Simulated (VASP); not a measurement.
All values below come from PBE GGA, VASP's PBE PAW potentials (set 64) (plane waves; VASP).

VASP input:

**POSCAR**
```
MnAs
11.3989520
  0.1588287239  -0.2853964996   0.0000000000
  0.1588287239   0.2853964996   0.0000000000
  0.0000000000   0.0000000000   0.5000000000
Mn As
2 2
Direct
  0.0000000000   0.0000000000   0.5000000000
  0.0000000000   0.0000000000   0.0000000000
  0.3333330000   0.6666670000   0.2500000000
  0.6925820000   0.3592480000   0.7500000000
```

### INCAR
```
# general
SYSTEM  = MnAs
PREC    = Accurate
ENCUT   = 400
LREAL   = .FALSE.
LASPH   = .TRUE.   # aspherical one-centre terms

# electronic loop
EDIFF   = 1E-6   # SCF stop (eV)
NELM    = 100   # most electronic steps
ALGO    = Normal
LMAXMIX = 4   # l cut-off of mixed one-centre charges

# smearing
ISMEAR  = 1
SIGMA   = 0.1   # width (eV)

# functional
GGA     = PE   # PBE

# spin
ISPIN   = 2   # spin-polarised
MAGMOM  = 5.6 5.6 0.0 0.0

# ions
ISIF    = 2   # forces and stress, cell fixed

# output
LWAVE   = .FALSE.
LCHARG  = .FALSE.
LORBIT  = 10
```

KPOINTS:
```
Automatic
0
G
9 9 5
0 0 0
```

POTCAR, in this order: Mn_pv As (PBE.64 set). Program: vasp_std.

The run wrote:

File OSZICAR:
```
       N       E                     dE             d eps       ncg     rms          rms(c)
DAV:   1     0.301428050039E+03    0.30143E+03   -0.17302E+04 15272   0.115E+03
DAV:   2    -0.118275560558E+02   -0.31326E+03   -0.29943E+03 14020   0.351E+02
DAV:   3    -0.289950645822E+02   -0.17168E+02   -0.16813E+02 15532   0.902E+01
DAV:   4    -0.293075633842E+02   -0.31250E+00   -0.31131E+00 15336   0.119E+01
DAV:   5    -0.293114970748E+02   -0.39337E-02   -0.39333E-02 15148   0.152E+00    0.233E+01
DAV:   6    -0.295904496113E+02   -0.27895E+00   -0.19817E+01 14752   0.482E+01    0.164E+01
DAV:   7    -0.282252462187E+02    0.13652E+01   -0.10433E+01 14636   0.371E+01    0.678E+00
DAV:   8    -0.281793406955E+02    0.45906E-01   -0.88186E-01 14840   0.724E+00    0.254E+00
DAV:   9    -0.281841100452E+02   -0.47693E-02   -0.10796E-01 14980   0.234E+00    0.144E+00
DAV:  10    -0.281810651559E+02    0.30449E-02   -0.12117E-02 15404   0.867E-01    0.513E-01
DAV:  11    -0.281837406836E+02   -0.26755E-02   -0.46559E-03 14468   0.448E-01    0.141E-01
DAV:  12    -0.281838579890E+02   -0.11731E-03   -0.46028E-04 14864   0.175E-01    0.537E-02
DAV:  13    -0.281838675549E+02   -0.95659E-05   -0.42916E-05 14860   0.510E-02    0.249E-02
DAV:  14    -0.281838724257E+02   -0.48708E-05   -0.62407E-06 14860   0.174E-02    0.900E-03
DAV:  15    -0.281838724211E+02    0.45793E-08   -0.10077E-06  9228   0.783E-03
   1 F= -.28183872E+02 E0= -.28184017E+02  d E =0.432475E-03  mag=     6.1146
```

OUTCAR:
```
------------------------ aborting loop because EDIFF is reached ----------------------------------------
  FORCE on cell =-STRESS in cart. coord.  units (eV):
  Direction    XX          YY          ZZ          XY          YZ          ZX
  --------------------------------------------------------------------------------------
  Total       -0.3350350     -1.6884037     -2.2986358      0.4734524      0.0000000      0.0000000
  in kB       -7.9951817    -40.2915916    -54.8539989     11.2983358      0.0000000      0.0000000
  external PRESSURE =     -34.3802574 kB  Pullay stress =       0.0000000 kB
  volume of cell :       67.14
      direct lattice vectors                 reciprocal lattice vectors
     1.810481000 -3.253221000  0.000000000     0.276169703 -0.153693831  0.000000000
     1.810481000  3.253221000  0.000000000     0.276169703  0.153693831  0.000000000
     0.000000000  0.000000000  5.699476000     0.000000000  0.000000000  0.175454726
 POSITION                                       TOTAL-FORCE (eV/Angst)
 -----------------------------------------------------------------------------------
      0.00000      0.00000      2.84974         0.296562      0.030471     -0.038938
      0.00000      0.00000      0.00000         0.296562      0.030471      0.038938
      1.81048      1.08441      1.42487         0.065705      0.164782      0.000000
      1.90432     -1.08441      4.27461        -0.658828     -0.225723      0.000000
 -----------------------------------------------------------------------------------
    total drift:                                0.000056      0.000006      0.000000
  FREE ENERGIE OF THE ION-ELECTRON SYSTEM (eV)
  ---------------------------------------------------
  free  energy   TOTEN  =       -28.1838724211 eV

  energy  without entropy=      -28.1843048961  energy(sigma->0) =      -28.18401658

 total charge

# of ion       s       p       d       tot
------------------------------------------
    1        0.281   6.243   5.070  11.594
    2        0.281   6.243   5.070  11.594
    3        1.226   1.513   0.051   2.791
    4        1.226   1.515   0.052   2.793
--------------------------------------------------
tot          3.014  15.513  10.244  28.771

 magnetization (x)

# of ion       s       p       d       tot
------------------------------------------
    1        0.036   0.023   3.070   3.128
    2        0.036   0.023   3.070   3.128
    3        0.009  -0.142   0.007  -0.126
    4        0.009  -0.143   0.007  -0.127
--------------------------------------------------
tot          0.090  -0.239   6.154   6.004
```
(Selected blocks of OUTCAR.)

The moments were started parallel, and other spin orders were not tried in this run.

The compound is MnAs in the NiAs type structure. The cell was not relaxed at this level, atoms are displaced from their ideal sites. The run is one of a series of settings (MAGMOM = 5.6 5.6 0.0 0.0 against the base run), some of them coarse on purpose.
